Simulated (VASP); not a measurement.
Input:

```
CELL_PARAMETERS angstrom
      2.93824     0.00000     0.00000
      0.00000     4.15530     0.00000
      0.00000     0.00000    27.02980
ATOMIC_POSITIONS crystal
  Au 0.00000 0.00000 0.30977
  Au 0.50000 0.50000 0.36412
  Au 0.00000 0.00000 0.41847
  Au 0.50000 0.50000 0.47282
  Au 0.00000 0.00000 0.52718
  Au 0.50000 0.50000 0.58153
  Au 0.00000 0.00000 0.63588
  Au 0.50000 0.50000 0.69023
```

The numbers are results of PBE GGA, VASP's PBE PAW potentials (set 64) (plane waves; VASP), not measurements. Settings: PREC = Normal, EDIFF = 1E-5, 400 eV cut-off, 9×7×1 Γ-centred mesh, first-order Methfessel-Paxton smearing of 0.10 eV, potentials Au.

Q: The ions are relaxed. What does this cell relax into?

A: 
```
CELL_PARAMETERS angstrom
      2.93824     0.00000     0.00000
      0.00000     4.15530     0.00000
      0.00000     0.00000    27.02980
ATOMIC_POSITIONS crystal
  Au 0.00000 0.00000 0.31309
  Au 0.50000 0.50000 0.36017
  Au 0.00000 0.00000 0.41934
  Au 0.50000 0.50000 0.47185
  Au 0.00000 0.00000 0.52815
  Au 0.50000 0.50000 0.58066
  Au 0.00000 0.00000 0.63983
  Au 0.50000 0.50000 0.68691
```

Q: How much energy does the relaxation gain?

A: The energy (σ→0) changes by -11.3 meV/atom, in 6 ionic steps.

```json
[
 {"step": "1", "E(σ→0) (eV)": "-24.3503", "max force (eV/Å)": "0.483", "pressure (GPa)": "-1.31", "volume (Å³)": "330.01"},
 {"step": "2", "E(σ→0) (eV)": "-24.3852", "max force (eV/Å)": "0.367", "pressure (GPa)": "-1.24", "volume (Å³)": "330.01"},
 {"step": "3", "E(σ→0) (eV)": "-24.4324", "max force (eV/Å)": "0.105", "pressure (GPa)": "-0.97", "volume (Å³)": "330.01"},
 {"step": "4", "E(σ→0) (eV)": "-24.4374", "max force (eV/Å)": "0.096", "pressure (GPa)": "-0.81", "volume (Å³)": "330.01"},
 {"step": "5", "E(σ→0) (eV)": "-24.4395", "max force (eV/Å)": "0.058", "pressure (GPa)": "-0.81", "volume (Å³)": "330.01"},
 {"step": "6", "E(σ→0) (eV)": "-24.4403", "max force (eV/Å)": "0.022", "pressure (GPa)": "-0.80", "volume (Å³)": "330.01"}
]
```

The cell is a thin slab with vacuum, built from Au (fcc): (110) face.
